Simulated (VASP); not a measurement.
Level of theory: PBE GGA, VASP's PBE PAW potentials (set 64) (plane waves; VASP 6.6.1).

Input for VASP

INCAR:
```
SYSTEM = HgS
PREC = Accurate; ENCUT = 520; LREAL = .False.
LASPH = .True.
EDIFF = 1E-7; NELM = 100; ALGO = Normal
LMAXMIX = 6
ISMEAR = 1; SIGMA = 0.1
GGA = PE
ISIF = 2
LWAVE = .False.; LCHARG = .False.
```

**POSCAR**
```
HgS
1
    0.0000000000     3.0299798774     3.0299798774
    3.0299798774     0.0000000000     3.0299798774
    3.0299798774     3.0299798774     0.0000000000
Hg S
1 1
Direct
  0.0000000000   0.0000000000   0.0000000000
  0.2500000000   0.2500000000   0.2500000000
```

File KPOINTS:
```
K-points
0
G
 11 11 11
```

POTCAR, in this order: Hg S (PBE.64 set). Program: vasp_std.

Unless said otherwise, spin-orbit coupling is left out, though it shifts the bands of the heavy elements here.

Problem. What does the run give for the energy per atom (σ→0), pressure, band gap (on the k-mesh)?

Solution. 
```yaml
energy per atom (σ→0): -2.275 eV/atom
band gap (on the k-mesh): none (metal, semimetal or under 0.01 eV)
pressure: -1.40 GPa
```

**OSZICAR**
```
...
DAV:   8    -0.454931883779E+01    0.17846E-02   -0.17420E-02  1616   0.190E+00    0.253E-01
DAV:   9    -0.454891722397E+01    0.40161E-03   -0.27826E-03  1691   0.856E-01    0.774E-02
DAV:  10    -0.454897114228E+01   -0.53918E-04   -0.26908E-04  1546   0.184E-01    0.749E-02
DAV:  11    -0.454897847833E+01   -0.73361E-05   -0.18885E-05  1706   0.363E-02    0.722E-02
DAV:  12    -0.454899563185E+01   -0.17154E-04   -0.19994E-05  1466   0.358E-02    0.237E-02
DAV:  13    -0.454899927985E+01   -0.36480E-05   -0.84213E-06  1501   0.264E-02    0.148E-02
DAV:  14    -0.454899921107E+01    0.68785E-07   -0.25940E-07  1726   0.623E-03
   1 F= -.45489992E+01 E0= -.45490458E+01  d E =0.139894E-03
```

The compound is HgS in the zinc blende structure, metacinnabar; cinnabar is the stable form. This cell is one point of a volume scan, at 1.03 of the reference volume.
